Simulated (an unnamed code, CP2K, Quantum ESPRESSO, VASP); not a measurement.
MnS (P1, 4 atoms in the cell) computed with different codes at matched settings

Self-consistent single point, at a second geometry (atoms moved at random). First geometry:

```
CELL_PARAMETERS angstrom
      5.22000     2.61000     2.61000
      2.61000     5.22000     2.61000
      2.61000     2.61000     5.22000
ATOMIC_POSITIONS crystal
  Mn 0.00000 0.00000 0.00000
  Mn 0.50000 0.50000 0.50000
  S  0.25000 0.25000 0.25000
  S  0.75000 0.75000 0.75000
```
Moments meant for the start (each program seeds them in its own way; μB, in the order of the atoms Mn Mn S S): 5.0 -5.0 0.0 0.0.

Second geometry:
```yaml
crystal:
  lattice:
    - [5.22000, 2.61000, 2.61000]
    - [2.61000, 5.22000, 2.61000]
    - [2.61000, 2.61000, 5.22000]
  atoms:
    - { symbol: Mn, position: [0.99390, 0.99136, 0.01304], spin: 5.0 }
    - { symbol: Mn, position: [0.47963, 0.51399, 0.50030], spin: -5.0 }
    - { symbol: S, position: [0.25529, 0.25140, 0.24864] }
    - { symbol: S, position: [0.77118, 0.74325, 0.73803] }
```
(The spins are starting values, not results.)

Shared settings, as the unnamed code writes them: kpoints.mp_grid.grid = 4 4 4; scf.occupations.method = fermi_dirac; scf.occupations.width = 0.02 eV. Potentials and cutoffs stand in the table.

```
code                                                                                model  ΔF from the first geometry (meV/atom)  pressure (GPa)  largest force (eV/Å)  gap on the mesh (eV)       cutoff
----------------  -----------------------------------------------------------------------  -------------------------------------  --------------  --------------------  --------------------  -----------
VASP                                              PBE, VASP's PBE PAW potentials (set 64)                                    3.6           -3.51                 0.246                 0.850       300 eV
unnamed                                                            PBE, default PAW files                                    3.4           -3.17                 0.240                 0.850      default
CP2K              PBE, GPW, DZVP-MOLOPT-SR-GTH basis, GTH-PBE potentials (GTH_POTENTIALS)                                    4.1           -3.20                 0.266                 1.131  grid 600 Ry
Quantum ESPRESSO                        PBE, SSSP 1.1.2 efficiency (PBE) pseudopotentials                                    3.5           -3.20                 0.244                 0.878        50 Ry
```

Size of the force on each atom (eV/Å): Sizes of forces hide their directions.

| code | Mn1 | Mn2 | S3 | S4 |
|---|---|---|---|---|
| VASP | 0.058 | 0.246 | 0.177 | 0.150 |
| unnamed code | 0.056 | 0.240 | 0.174 | 0.144 |
| CP2K | 0.072 | 0.266 | 0.171 | 0.163 |
| Quantum ESPRESSO | 0.057 | 0.244 | 0.174 | 0.149 |

Gaps are read on the mesh.

On the unnamed code's run: the magnetic order is the one reached from the typed start; others were not searched systematically.

The spread over the programs that give each value: ΔF from the first geometry within 0.7 meV/atom; pressure within 0.34 GPa; largest force within 0.026 eV/Å; gap on the mesh within 0.281 eV.

CP2K uses small atom-centred bases, whose incompleteness enters pressures, forces and empty levels differently from a plane-wave cutoff. The unnamed code's pressure is given at a fixed set of plane waves, as the other plane-wave codes print theirs; with its correction for the finite basis it is -3.13 GPa. In the gap, CP2K (by 0.281) lies more than 0.12 eV from the median of the plane-wave programs.

VASP's run is marked for a possible Pulay error in its stress at this cutoff; no cutoff test was made.

The starting cell has typed, rounded lattice constants, without a prior relaxation at this level. For this run, on top of that: atoms moved at random.

Left out of this page: SIESTA (not drawn, or without a comparable value).

Keys are those of the unnamed code.
